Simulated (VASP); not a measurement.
Set up this calculation in VASP 6.6.1, as the native input.

| Property | Result |
| --- | --- |
| Task | single point |
| Functional | PBEsol |
| Dispersion | D4 |
| Potentials or basis | VASP PAW PBE potentials, release 64 (Hf_pv, S, W_sv) |
| Cutoff | 520 eV |
| k mesh | 12 × 12 × 1 |
| Occupations | methfessel-paxton, width 0.1 eV |
| Spin | no spin polarisation |
| Dipole correction | yes |
| Further INCAR settings | ALGO = Fast; EDIFF = 1e-06; NBANDS = 37 |

The structure of Hf3WS2 (an interface model) lies in POSCAR:

```
Hf3WS2
1.0
    3.1305377717      0.0000000000      0.0000000000
   -1.5652688859      2.7111252378      0.0000000000
    0.0000000000      0.0000000000     25.0153358397
Hf S W
3 2 1
Direct
    0.6666666667      0.3333333333      0.2798283439
    0.3333333333      0.6666666667      0.3753473562
    0.6666666667      0.3333333333      0.4763372403
    0.6666666667      0.3333333333      0.5808065268
    0.6666666667      0.3333333333      0.7077876740
    0.0000000000      1.0000000000      0.6451920983
```

The cell was built by a generator and needn't be a form met in nature.

These files were run (other wordings do the same):

INCAR

```
PREC = Accurate
ENCUT = 520
EDIFF = 1E-6
ISMEAR = 1
SIGMA = 0.1
LREAL = F
LASPH = T
NELM = 100
ALGO = Fast
ISIF = 2
LWAVE = F
LCHARG = F
LDIPOL = T
IDIPOL = 3
DIPOL = 0.5 0.5 0.511
GGA = PS
IVDW = 13
NBANDS = 37
```

KPOINTS

```
Automatic mesh
0
Gamma
  12 12 1
```

Potentials or basis: VASP PAW PBE potentials, release 64 (Hf_pv, S, W_sv).

Run with:

```console
$ cat potpaw_PBE.64/Hf_pv/POTCAR potpaw_PBE.64/S/POTCAR potpaw_PBE.64/W_sv/POTCAR > POTCAR
$ mpirun -np 1 vasp_std > vasp.out
```

It gave:

* Largest force: 0.041 eV/Å
* Band gap on the k mesh: none (metal or under the smearing width)
* Dispersion energy per atom: -0.162 eV

Caveat: the PAW data sets were made with another functional, which shifts forces and pressure a little.

Wall time 11 min on 1 thread of Intel(R) Xeon(R) Platinum 8259CL CPU @ 2.50GHz (Skylake/Cascade Lake), with other jobs on the host, peak memory 0.41 GiB.
